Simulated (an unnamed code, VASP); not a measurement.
**Cross-check of SrHfO3 between VASP and the unnamed code**

Aim: how closely do two programs agree when they are given the same cell, functional and k mesh? The structure shown is the end of the unnamed-code relaxation below.

Program: the unnamed code. Level of theory: plane waves, with VASP 6.6.1 beside it; PBEsol. Results are calculated unless marked as measured.

## (1) Set-up

The structure is cubic, space group Pm-3m (No. 221). The conventional cell has a = 4.140 Å, b = 4.140 Å, c = 4.140 Å, α = 90.00°, β = 90.00°, γ = 90.00°. Nearest to Hf lie 6 O at 2.07 Å. Nearest to Sr lie 12 O at 2.93 Å. O has 2 Hf at 2.07 Å and 4 Sr at 2.93 Å nearest. Farther neighbours and most contacts between anions are not listed.

Coordinates:

```cif
data_structure
_symmetry_space_group_name_H-M 'P 1'
_symmetry_Int_Tables_number 1
_cell_length_a 4.1403
_cell_length_b 4.1403
_cell_length_c 4.1403
_cell_angle_alpha 90.000
_cell_angle_beta 90.000
_cell_angle_gamma 90.000
_cell_volume 70.97
loop_
_atom_site_label
_atom_site_type_symbol
_atom_site_fract_x
_atom_site_fract_y
_atom_site_fract_z
_atom_site_occupancy
Hf1 Hf 0.50000 0.50000 0.50000 1
Sr2 Sr 0.00000 0.00000 0.00000 1
O3 O 0.50000 0.50000 0.00000 1
O4 O 0.50000 0.00000 0.50000 1
O5 O 0.00000 0.50000 0.50000 1
```

## (2) the unnamed code: relaxation, PBEsol

The unnamed code runs on its PAW soft_1 files.

This run makes the geometry at which the two programs are then compared.

input.yaml reads:

```yaml
crystal:
  lattice:
    - [4.1064358372, 0.0, 0.0]
    - [0.0, 4.1064358372, 0.0]
    - [0.0, 0.0, 4.1064358372]
  atoms:
    - { symbol: Hf, position: [0.5, 0.5, 0.5] }
    - { symbol: Sr, position: [0.0, 0.0, 0.0] }
    - { symbol: O, position: [0.5, 0.5, 0.0] }
    - { symbol: O, position: [0.5, 0.0, 0.5] }
    - { symbol: O, position: [0.0, 0.5, 0.5] }
kpoints:
  mp_grid: { grid: [7, 7, 7] }
scf:
  occupations: { method: fermi_dirac, width: 0.02 }
hamiltonian:
  xc: pbesol
  pseudopotentials: { kind: paw, paw: { folder: soft_1 }, xc_functional: pbe }
basis:
  ecutwfc: 600
output:
  forces: true
  stress: true
relax:
  f_tol: 0.005
  max_steps: 70
  cell: { stress_tol: 0.02, p_target: -4 }
```

The run is started by

```sh
dft run input.yaml --threads 4 --pin off --max-ram 10240MiB --backend cpu --events-out ev --progress --plain --runs-dir out
```

Numbers of over 12 decimals in the logs are rounded to 6 here.

What it wrote:

```text
Engine: dft, aarch64-unknown-linux-gnu
Pseudopotentials: kind: paw
Pseudopotential: Hf, paw, valence charge 26, recommended cutoff 420 eV (normal), soft_1/Hf.paw
Pseudopotential: Sr, paw, valence charge 10, recommended cutoff 420 eV (normal), soft_1/Sr.paw
Pseudopotential: O, paw, valence charge 6, recommended cutoff 420 eV (normal), soft_1/O.paw
Functional definition: PBEsol
  exchange = pbesol_x
  correlation = pbesol_c
Crystal: 5 atoms, lattice volume = 69.246 Å³
Basis set: ecut = 600 eV, 2325 PW (Γ), exchange–correlation on 72×72×72 points (8 copies of the dense FFT grid, shifted against one another)
Bands: 33, of which v1, the nominal top of the filled ones, is band 27 counted from 1 (26 counted from 0)
Symmetry: 48 space group operations
Space group: Pm-3m (ITA 221), of the structure as read, at distance tolerance 4.1e-5 Å
k-points: 20 of 343
Non-local potential: Hf, projectors of the file, l = 0: 3, l = 1: 2, l = 2: 2, l = 3: 3
Non-local potential: Sr, projectors of the file, l = 0: 3, l = 1: 2, l = 2: 2
Non-local potential: O, projectors of the file, l = 0: 2, l = 1: 2, l = 2: 1
PAW form: soft (Blöchl's): semilocal exchange-correlation on the pseudo side does not see the compensation charge
PAW frozen core: Hf, regenerated for the run's functional, and the local potential with it (the file was generated under x = pbe(κ = 0.804, μ = 0.219515), c = pbe(β = 0.066725))
PAW frozen core: Sr, regenerated for the run's functional, and the local potential with it (the file was generated under x = pbe(κ = 0.804, μ = 0.219515), c = pbe(β = 0.066725))
PAW frozen core: O, regenerated for the run's functional, and the local potential with it (the file was generated under x = pbe(κ = 0.804, μ = 0.219515), c = pbe(β = 0.066725))
PAW one-centre angular grid: Hf, 590 points (default); XC on 64 Gauss nodes
PAW one-centre angular grid: Sr, 110 points (default); XC on 64 Gauss nodes
PAW one-centre angular grid: O, 110 points (default); XC on 64 Gauss nodes
Initial density: superposition of atomic densities (chi_scale 0.1, normalization cell, long waves kept (reshape's long-wave potential 0.00 eV rms))
Initial wavefunctions: pseudopotential atomic-orbital guess
Functional: x = pbesol(κ = 0.804, μ = 0.123457), c = pbesol(β = 0.046)
SCF iter   1: F=—  HF=-20784.028625 eV  |F-HF|=—  |Δ(HF+E_count)|=         —  Δρ=9.15e-2  dr2=4.73e0  ethr=3.10e-3  ⟨swp⟩=8.1  Hψ=3103  notcnv=0
preconditioner: auto → Resta (q_TF=auto, 2.618 Å⁻¹)  ε∞=4.7  [insulator: Δε(μ)=2.253 eV  Ē_g=15.406 eV  σ=0.020 eV  W_gap=1.00  n_scr=18 (ndim 8)  ℏωp=29.6 eV  f_vac=0.000  D(μ)=0.00/eV (n_scr^D=0)  ε∞_Penn≈4.7]
SCF iter   2: F=—  HF=-20782.975173 eV  |F-HF|=—  |Δ(HF+E_count)|=    1.05e0  Δρ=3.38e-2  dr2=6.90e-1  ethr=3.10e-3  ⟨swp⟩=3.0  Hψ=1511  notcnv=0  defer=34
SCF iter   3: F=—  HF=-20782.813533 eV  |F-HF|=—  |Δ(HF+E_count)|=   1.62e-1  Δρ=1.89e-2  dr2=2.16e-1  ethr=1.28e-3  ⟨swp⟩=2.0  Hψ=1033  notcnv=0  defer=34
SCF iter   4: F=—  HF=-20782.787937 eV  |F-HF|=—  |Δ(HF+E_count)|=   2.56e-2  Δρ=6.41e-3  dr2=1.45e-2  ethr=3.99e-4  ⟨swp⟩=2.8  Hψ=1290  notcnv=0  defer=34
SCF iter   5: F=—  HF=-20782.794012 eV  |F-HF|=—  |Δ(HF+E_count)|=   6.08e-3  Δρ=2.53e-3  dr2=3.68e-3  ethr=2.69e-5  ⟨swp⟩=2.0  Hψ=1118  notcnv=0  defer=34
SCF iter   6: F=—  HF=-20782.794581 eV  |F-HF|=—  |Δ(HF+E_count)|=   5.68e-4  Δρ=4.22e-4  dr2=1.26e-4  ethr=6.81e-6  ⟨swp⟩=2.0  Hψ=1252  notcnv=0  defer=34
SCF iter   7: F=—  HF=-20782.794768 eV  |F-HF|=—  |Δ(HF+E_count)|=   1.87e-4  Δρ=1.76e-4  dr2=2.13e-5  ethr=2.33e-7  ⟨swp⟩=2.0  Hψ=1166  notcnv=0  defer=34
SCF iter   8: F=—  HF=-20782.794772 eV  |F-HF|=—  |Δ(HF+E_count)|=   3.79e-6  Δρ=6.32e-5  dr2=3.17e-6  ethr=3.94e-8  ⟨swp⟩=2.0  Hψ=1140  notcnv=0  defer=34
SCF iter   9: F=—  HF=-20782.794772 eV  |F-HF|=—  |Δ(HF+E_count)|=   3.75e-7  Δρ=1.39e-5  dr2=1.79e-7  ethr=5.87e-9  ⟨swp⟩=2.4  Hψ=1109  notcnv=0  defer=34
SCF iter  10: F=-20782.794772 eV  HF=-20782.794772 eV  |F-HF|=2.91e-10  |Δ(HF+E_count)|=   5.38e-9  Δρ=1.95e-6  dr2=2.03e-9  ethr=1.85e-10  ⟨swp⟩=5.0  Hψ=2495  notcnv=0
SCF 1 converged in 10 iterations: F = -20782.794772 eV  dr2 = 2.03e-9
  greatest PAW one-centre occupation: 0.999 electrons in one spin orbital (limit 2), on the Hf atom at site 0 (counted from 0), in its partial waves of l = 0
relax step   1: F+E_penalty+E_count = -20782.79477201 eV  Δ(F+E_penalty+E_count) = +0.000e0 eV  max|allowed force component| = 1.164e-28 eV/Å  Δτ_max = 0.0000 Å  P = -0.013 GPa  Ω = 69.246 Å³  (10 SCF iters, dr2 threshold 1.00e-7 eV, accepted)
[...]
relax step   2: F+E_penalty+E_count = -20782.75987868 eV  Δ(F+E_penalty+E_count) = +3.489e-2 eV  max|allowed force component| = 3.308e-29 eV/Å  Δτ_max = 0.0000 Å  P = -4.958 GPa  Ω = 71.423 Å³  energy of the carried Pulay correction = -2.023e-4 eV  (7 SCF iters, dr2 threshold 5.00e-7 eV, accepted)
[...]
relax step   3: F+E_penalty+E_count = -20782.77205927 eV  Δ(F+E_penalty+E_count) = -1.218e-2 eV  max|allowed force component| = 1.031e-29 eV/Å  Δτ_max = 0.0000 Å  P = -4.040 GPa  Ω = 70.990 Å³  energy of the carried Pulay correction = -1.626e-4 eV  (6 SCF iters, dr2 threshold 5.00e-7 eV, accepted)
[...]
relax step   4: F+E_penalty+E_count = -20782.77253223 eV  Δ(F+E_penalty+E_count) = -4.730e-4 eV  max|allowed force component| = 4.675e-29 eV/Å  Δτ_max = 0.0000 Å  P = -4.000 GPa  Ω = 70.972 Å³  energy of the carried Pulay correction = -1.609e-4 eV  (4 SCF iters, dr2 threshold 4.03e-9 eV, accepted)
[...]
relax step   5: F+E_penalty+E_count = -20782.77269713 eV  Δ(F+E_penalty+E_count) = -1.649e-4 eV  max|allowed force component| = 1.808e-28 eV/Å  Δτ_max = 0.0000 Å  P = -3.999 GPa  Ω = 70.972 Å³  stress off target by 6.80e-4 GPa  SCF on the basis re-selected at this cell (its energy is not comparable with the rows above)  (6 SCF iters)
basis re-selected at this cell: Δ(F+E_penalty+E_count) = -1.649e-4 eV, ΔP = +0.000 GPa vs the last step (what re-selecting the basis moved, of the pressure what is left beyond the Pulay correction that the steps carried, after the strain that the cell walked since its last selection, with what the two solves' SCF thresholds leave and, on support functions, any second-order correction that the steps lacked; it is no m [...]
SCF converged after 6 iterations
Free energy (F): -20782.772697 eV
Harris-Foulkes:  -20782.772697 eV  (|F-HF|=3.64e-12)
Internal energy: -20782.772697 eV  (E = F + TS)
E sigma→0 (E₀):  -20782.772697 eV
Fermi energy:    11.832717 eV
--- Per-component energies (eV) ---
  E_band       = -173.939908
  E_kinetic    = 1141.556099
  E_local      = -9588.634644  (includes V_loc(G=0)·N_el)
  E_nonlocal   = 464.293301
  E_hartree    = 4367.371834
  E_xc         = -650.928546
  E_vxc        = -682.811015  (∫ρ·V_xc dr)
  E_paw        = -10691.480954  (= ΣΔE_a)
  E_vpaw       = -243.087988  (= ΣTr[D̂ρ^β])
  E_aug_tail   = 0.000603  (compensation charges beyond the density's cutoff)
  E_ewald      = -5826.441658
  E_core_change = 1.491268  (= ΣΔE_core)
  E_smearing   = -0.000000  (= −TS)
  E_closure    = 0.000000  (closes the sum)
  Σ components = -20782.772697   (vs F -20782.772697, Δ=0.00e0)
--- Forces (eV/Å), atoms counted from 1 ---
  atom   1  Hf     0.00000000    -0.00000000    -0.00000000
  atom   2  Sr    -0.00000000    -0.00000000     0.00000000
  atom   3  O      0.00000000    -0.00000000    -0.00000000
  atom   4  O      0.00000000     0.00000000    -0.00000000
  atom   5  O      0.00000000    -0.00000000    -0.00000000
  max |Σ_I F_I| component: 2.74e-28 eV/Å
--- Stress (GPa, compression-positive) ---
       -3.999320      -0.000000      -0.000000
       -0.000000      -3.999320       0.000000
       -0.000000       0.000000      -3.999320
  P = ⅓ Tr σ = -3.9993 GPa (-39.993 kbar)
--- Relaxed structure (4 steps of the walk, 4 accepted, 1 SCFs on fresh bases) ---
  F+E_penalty+E_count = -20782.77269713 eV   max|allowed force component| = 1.808e-28 eV/Å   (the final SCF, on the basis selected at the relaxed cell)
  cell:  # Å, volume = 70.9717 Å³
    - [4.140267, 0, 0.0]
    - [0, 4.140267, 0.0]
    - [0, 0.0, 4.140267]
  atoms:
    - { symbol: Hf, position: [0.500000, 0.500000, 0.500000] }
    - { symbol: Sr, position: [0, 0, 0] }
    - { symbol: O, position: [0.500000, 0.500000, 0] }
    - { symbol: O, position: [0.500000, 0, 0.500000] }
    - { symbol: O, position: [0, 0.500000, 0.500000] }
```

Together with a second run for the bands (not shown), it took 11 s on 4 threads of Arm Neoverse V1, shared host.

## (3) VASP: single point, PBEsol

The same cell, functional, mesh and smearing now go to VASP, with its own data sets.

Lines of VASP's logs that name or quote its potential files are left out.

INCAR reads:

```
PREC     = Accurate       # precision mode
ENCUT    = 520            # plane-wave cutoff, eV
EDIFF    = 1E-6           # SCF threshold, eV
ISMEAR   = -1             # smearing method
SIGMA    = 0.02           # smearing width, eV
LREAL    = F              # projectors in reciprocal space
LASPH    = T              # aspherical terms in the spheres
NELM     = 60             # most SCF steps
ALGO     = Normal         # electronic algorithm
ISIF     = 2              # what is computed and relaxed
LWAVE    = F              # write WAVECAR
LCHARG   = F              # write CHGCAR
GGA      = PS             # functional
NBANDS   = 27             # bands
```

POSCAR reads:

```
SrHfO3
1.0
    4.1402672607      0.0000000000      0.0000000000
    0.0000000000      4.1402672607      0.0000000000
    0.0000000000      0.0000000000      4.1402672607
Hf Sr O
1 1 3
Direct
    0.5000000000      0.5000000000      0.5000000000
    0.0000000000      0.0000000000      0.0000000000
    0.5000000000      0.5000000000      0.0000000000
    0.5000000000      0.0000000000      0.5000000000
    0.0000000000      0.5000000000      0.5000000000
```

KPOINTS reads:

```
Automatic mesh
0
Gamma
  7 7 7
```

PAW data sets: Hf_pv, Sr_sv and O (PBE family, release 64).

The run is started by

```sh
mpirun -np 1 vasp_std > vasp.out
```

What it wrote:

```text
[banner, memory and clock lines left out]
POSCAR found type information on POSCAR HfSrO
 POSCAR found :  3 types and       5 ions
|                                                                             |
|                                                                             |
|     You enforced a specific xc type in the INCAR file but a different       |
|     [... a line on the potential file left out ...]
|     I HOPE YOU KNOW WHAT YOU ARE DOING!                                     |
|                                                                             |

 LDA part: xc-table for (Slater+PW92), standard interpolation
 POSCAR, INCAR and KPOINTS ok, starting setup
 FFT: planning ... GRIDC
 FFT: planning ... GRID_SOFT
 FFT: planning ... GRID
 WAVECAR not read
 entering main loop
N       E                     dE             d eps       ncg     rms          rms(c)
DAV:   1     0.207162928600E+03    0.20716E+03   -0.21423E+04  1080   0.139E+03
DAV:   2    -0.391268473725E+02   -0.24629E+03   -0.24004E+03  1337   0.320E+02
DAV:   3    -0.509525860608E+02   -0.11826E+02   -0.11770E+02  1366   0.651E+01
DAV:   4    -0.512840255470E+02   -0.33144E+00   -0.33113E+00  1701   0.862E+00
DAV:   5    -0.512867744059E+02   -0.27489E-02   -0.27487E-02  1338   0.747E-01    0.644E+01
DAV:   6    -0.453142806483E+02    0.59725E+01   -0.29017E+01  1228   0.288E+01    0.541E+01
DAV:   7    -0.451357751581E+02    0.17851E+00   -0.17591E+00  1379   0.819E+00    0.322E+01
DAV:   8    -0.450992555862E+02    0.36520E-01   -0.21401E-01  1331   0.382E+00    0.653E+00
DAV:   9    -0.450882064912E+02    0.11049E-01   -0.63751E-02  1425   0.160E+00    0.225E+00
DAV:  10    -0.450879406414E+02    0.26585E-03   -0.61859E-03  1531   0.458E-01    0.101E-01
DAV:  11    -0.450879387333E+02    0.19082E-05   -0.41489E-04  1425   0.126E-01    0.269E-01
DAV:  12    -0.450879540695E+02   -0.15336E-04   -0.10731E-04  1593   0.731E-02    0.859E-02
DAV:  13    -0.450879559848E+02   -0.19153E-05   -0.14763E-05  1468   0.216E-02    0.205E-02
DAV:  14    -0.450879553854E+02    0.59936E-06   -0.14798E-06  1102   0.934E-03
   1 F= -.45087955E+02 E0= -.45087955E+02  d E =-.869048E-11
```

(Continued in part 2 of 2.)

[Lines on the potential files, build, host, timing and source positions are cut from VASP's logs without a mark.]

[Logs are printed without paths, hosts, clocks, repeated set-up lines and the standing remarks that a program may print on its own settings, such as how far it seeks lower states.]

[Hosts, paths, dates, database ids (printed as entryN), source tags and the programs' standing remarks are cut or masked in the printed files.]

[VASP runs that did not converge can be left out without a line of their own.]
